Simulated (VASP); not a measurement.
# Si (space group Ia-3): computed properties

These are PBE GGA with D3 dispersion (Becke-Johnson damping), VASP's PBE PAW potentials (set 64) (plane waves; VASP) values and carry that method's errors.

```yaml
space_group: Ia-3 (206)
cell: a = 6.5851 Å, b = 6.5851 Å, c = 6.5851 Å, α = 90.00°, β = 90.00°, γ = 90.00°
volume_per_atom: 17.85 Å^3/atom
band gap (over mesh and band path): none (metal, semimetal or under 0.01 eV)
density: 2.61 g/cm³
```

Space group Ia-3 (No. 206); a = 6.5851 Å, b = 6.5851 Å, c = 6.5851 Å, α = 90.00°, β = 90.00°, γ = 90.00°

| atom | site | symmetry | x | y | z |
|---|---|---|---|---|---|
| Si | 16c | .3. | 0.1021 | 0.1021 | 0.1021 |
(The calculation used a cell of 8 atoms; values per cell refer to that cell.)

The structure comes from a measured Si entry (Ia-3) of the Crystallography Open Database, whose conditions weren't checked. It was relaxed first. Symmetry was kept, so distortions that lower it aren't found.
